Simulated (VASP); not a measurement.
These are PBE GGA, VASP's PBE PAW potentials (set 64) (plane waves; VASP) values and carry that method's errors.

Input for VASP

### KPOINTS
```
Automatic mesh
0
Gamma
8 8 8
0 0 0
```

### INCAR
```
# general
SYSTEM  = Pt3Ti
PREC    = Accurate
ENCUT   = 480   # plane-wave cut-off (eV)
LREAL   = .FALSE.
LASPH   = .TRUE.   # aspherical one-centre terms

# electronic loop
EDIFF   = 1E-7
NELM    = 100
ALGO    = Normal
LMAXMIX = 6   # l cut-off of mixed one-centre charges

# smearing
ISMEAR  = 1   # Methfessel-Paxton
SIGMA   = 0.1   # width (eV)

# functional
GGA     = PE

# ions
ISIF    = 2

# output
LWAVE   = .FALSE.
LCHARG  = .FALSE.
```

POSCAR:
```
Pt3Ti
7.89060
  0.4999999806   0.0000000000   0.0000000000
  0.0000000000   0.4999999806   0.0000000000
  0.0000000000   0.0000000000   0.4999999806
Ti Pt
1 3
Cartesian
 -0.0126733075   0.0000000000   0.0000000000
  0.0000000000   0.2499999903   0.2499999903
  0.2499999903   0.0000000000   0.2499999903
  0.2499999903   0.2499999903   0.0000000000
```

POTCAR, in this order: Ti_sv Pt (PBE.64 set). Program: vasp_std.

Output of the run:

**OUTCAR**
```
 ion  position               nearest neighbor table
   1  0.975  0.000  0.000-   3 2.72   4 2.72   3 2.72   4 2.72   2 2.79   2 2.79   2 2.79   2 2.79
                             3 2.86   4 2.86   3 2.86   4 2.86
   2  0.000  0.500  0.500-   3 2.79   4 2.79   4 2.79   3 2.79   3 2.79   4 2.79   4 2.79   3 2.79
                             1 2.79   1 2.79   1 2.79   1 2.79
   3  0.500  0.000  0.500-   1 2.72   1 2.72   4 2.79   2 2.79   4 2.79   2 2.79   4 2.79   4 2.79
                             2 2.79   2 2.79   1 2.86   1 2.86
   4  0.500  0.500  0.000-   1 2.72   1 2.72   3 2.79   2 2.79   3 2.79   2 2.79   3 2.79   3 2.79
                             2 2.79   2 2.79   1 2.86   1 2.86
  LATTYP: Found a simple cubic cell.
 ALAT       =     3.9452998469
 Subroutine PRICEL returns:
 Original cell was already a primitive cell.
 Subroutine GETGRP returns: Found  8 space group operations
The static configuration has the point symmetry C_4v.
The dynamic configuration has the point symmetry C_4v.
 Subroutine INISYM returns: Found  8 space group operations
 Subroutine IBZKPT returns following result:
 Found     75 irreducible k-points:

 Following reciprocal coordinates:
            Coordinates               Weight
  0.000000  0.000000  0.000000      1.000000
  0.125000  0.000000  0.000000      2.000000
  0.000000  0.125000  0.000000      4.000000
...
```

**OSZICAR**
```
       N       E                     dE             d eps       ncg     rms          rms(c)
DAV:   1     0.365368881515E+03    0.36537E+03   -0.19912E+04  3750   0.172E+03
DAV:   2     0.156712739080E+01   -0.36380E+03   -0.35618E+03  4003   0.437E+02
DAV:   3    -0.316480352114E+02   -0.33215E+02   -0.32044E+02  5802   0.109E+02
DAV:   4    -0.326989011908E+02   -0.10509E+01   -0.10469E+01  4384   0.209E+01
DAV:   5    -0.327341860487E+02   -0.35285E-01   -0.35267E-01  5511   0.376E+00    0.208E+01
DAV:   6    -0.310150048623E+02    0.17192E+01   -0.24118E+01  5347   0.336E+01    0.146E+01
DAV:   7    -0.304153848801E+02    0.59962E+00   -0.32459E+01  5340   0.339E+01    0.989E+00
DAV:   8    -0.296819516320E+02    0.73343E+00   -0.16370E+00  5195   0.988E+00    0.444E+00
DAV:   9    -0.295742340075E+02    0.10772E+00   -0.19106E+00  5596   0.750E+00    0.211E+00
DAV:  10    -0.295309820843E+02    0.43252E-01   -0.26327E-01  5294   0.357E+00    0.369E-01
DAV:  11    -0.295317675717E+02   -0.78549E-03   -0.32760E-03  4588   0.481E-01    0.352E-01
DAV:  12    -0.295313581458E+02    0.40943E-03   -0.87605E-04  5091   0.243E-01    0.259E-01
DAV:  13    -0.295307283241E+02    0.62982E-03   -0.39183E-03  5493   0.380E-01    0.362E-02
DAV:  14    -0.295307285987E+02   -0.27460E-06   -0.51374E-05  4348   0.539E-02    0.233E-02
DAV:  15    -0.295307392168E+02   -0.10618E-04   -0.41388E-05  5467   0.429E-02    0.399E-02
DAV:  16    -0.295307260325E+02    0.13184E-04   -0.75372E-05  5357   0.556E-02    0.582E-03
DAV:  17    -0.295307261650E+02   -0.13247E-06   -0.85610E-07  4358   0.641E-03    0.450E-03
DAV:  18    -0.295307262367E+02   -0.71750E-07   -0.25905E-07  3205   0.393E-03
   1 F= -.29530726E+02 E0= -.29530552E+02  d E =-.524142E-03
```

### OUTCAR
```
------------------------ aborting loop because EDIFF is reached ----------------------------------------
  FORCE on cell =-STRESS in cart. coord.  units (eV):
  Direction    XX          YY          ZZ          XY          YZ          ZX
  --------------------------------------------------------------------------------------
  Total        0.2793165      0.2127769      0.2127769      0.0000000      0.0000000      0.0000000
  in kB        7.2873081      5.5513041      5.5513041      0.0000000      0.0000000      0.0000000
  external PRESSURE =       6.1299721 kB  Pullay stress =       0.0000000 kB
  volume of cell :       61.41
      direct lattice vectors                 reciprocal lattice vectors
     3.945299847  0.000000000  0.000000000     0.253466159  0.000000000  0.000000000
     0.000000000  3.945299847  0.000000000     0.000000000  0.253466159  0.000000000
     0.000000000  0.000000000  3.945299847     0.000000000  0.000000000  0.253466159
 POSITION                                       TOTAL-FORCE (eV/Angst)
 -----------------------------------------------------------------------------------
      3.84530      0.00000      0.00000         0.383913      0.000000     -0.000000
      0.00000      1.97265      1.97265        -0.079154      0.000000      0.000000
      1.97265      0.00000      1.97265        -0.152379     -0.000000      0.000000
      1.97265      1.97265      0.00000        -0.152379     -0.000000      0.000000
 -----------------------------------------------------------------------------------
    total drift:                               -0.000115      0.000000     -0.000001
  FREE ENERGIE OF THE ION-ELECTRON SYSTEM (eV)
  ---------------------------------------------------
  free  energy   TOTEN  =       -29.5307262367 eV

  energy  without entropy=      -29.5302020944  energy(sigma->0) =      -29.53055152
```
(Selected blocks of OUTCAR.)

The compound is Pt3Ti in the L1_2 structure. This cell was strained or had an atom moved on purpose.
